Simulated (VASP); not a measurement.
OSZICAR of a VASP run on NiSb (NiAs type):

**OSZICAR**
```
       N       E                     dE             d eps       ncg     rms          rms(c)
DAV:   1     0.176655477380E+03    0.17666E+03   -0.12368E+04  2128   0.166E+03
DAV:   2    -0.147504251857E+02   -0.19141E+03   -0.18616E+03  2149   0.333E+02
DAV:   3    -0.246642699587E+02   -0.99138E+01   -0.96589E+01  2419   0.957E+01
DAV:   4    -0.249296477454E+02   -0.26538E+00   -0.26378E+00  2440   0.148E+01
DAV:   5    -0.249382816149E+02   -0.86339E-02   -0.86317E-02  2561   0.280E+00    0.156E+01
DAV:   6    -0.257363397723E+02   -0.79806E+00   -0.24713E+01  2312   0.974E+01    0.127E+01
DAV:   7    -0.235101445060E+02    0.22262E+01   -0.98577E+00  2327   0.708E+01    0.565E+00
DAV:   8    -0.234713785686E+02    0.38766E-01   -0.86543E-01  2368   0.586E+00    0.206E+00
DAV:   9    -0.234217511294E+02    0.49627E-01   -0.17564E-01  2413   0.842E+00    0.599E-01
DAV:  10    -0.234223743738E+02   -0.62324E-03   -0.10586E-02  2248   0.905E-01    0.338E-01
DAV:  11    -0.234216724270E+02    0.70195E-03   -0.58313E-04  3213   0.302E-01    0.102E-01
DAV:  12    -0.234216165452E+02    0.55882E-04   -0.28239E-04  3231   0.244E-01    0.150E-02
DAV:  13    -0.234216186551E+02   -0.21099E-05   -0.23119E-05  2227   0.421E-02    0.160E-02
DAV:  14    -0.234216184272E+02    0.22788E-06   -0.41319E-07  1229   0.103E-02
   1 F= -.12829645E+02 E0= -.12829664E+02  d E =-.128296E+02
```

Question: Which electronic solver shows in the log?

Answer: It is blocked Davidson (ALGO = Normal, or the opening steps of other solvers). The INCAR had ALGO = Normal.

Question: How was spin treated?

Answer: Without spin polarisation: there is no mag entry.

Question: Can the final energy be trusted as converged?

Answer: Self-consistency was reached. It stopped with EDIFF = 1E-6, NELM = 100, NSW = 40 and EDIFFG = -0.02 after 1 ionic step (LDA (Ceperley-Alder, Perdew-Zunger), plane waves, VASP's LDA PAW potentials (set 64)).

The compound is NiSb in the NiAs type structure. This run relaxes the cell under an external pressure of 30 GPa (PSTRESS = 300), so F and E0 in the last line include the pV term: F is an enthalpy, which is why it lies above the energy of the last electronic step. The run is not spin-polarised, so no magnetic state was tried.
